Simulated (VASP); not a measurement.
Given:

```
CELL_PARAMETERS angstrom
      0.00000     2.06004     2.04974
      2.04974     0.00000     2.04974
      2.04974     2.06004     0.00000
ATOMIC_POSITIONS crystal
  V  0.00000 0.00000 0.00000
  N  0.50000 0.50000 0.50000
```

All values below come from PBE GGA, VASP's PBE PAW potentials (set 64) (plane waves; VASP). Settings: 600 eV cut-off, 14×14×14 Γ-centred mesh, first-order Methfessel-Paxton smearing of 0.10 eV, potentials V_sv N.

Q: Give the stress tensor in GPa (positive for a compressed cell).

A: 
```
3.80  0.00  0.00
0.00  1.64  0.00
0.00  0.00  3.80
```
The pressure is its mean diagonal, 3.08 GPa.

The compound is VN in the rock salt structure, which distorts at low temperature. This cell was strained or had an atom moved on purpose. The run is not spin-polarised, so no magnetic state was tried. VASP warned that the highest band is occupied, so more bands are needed.
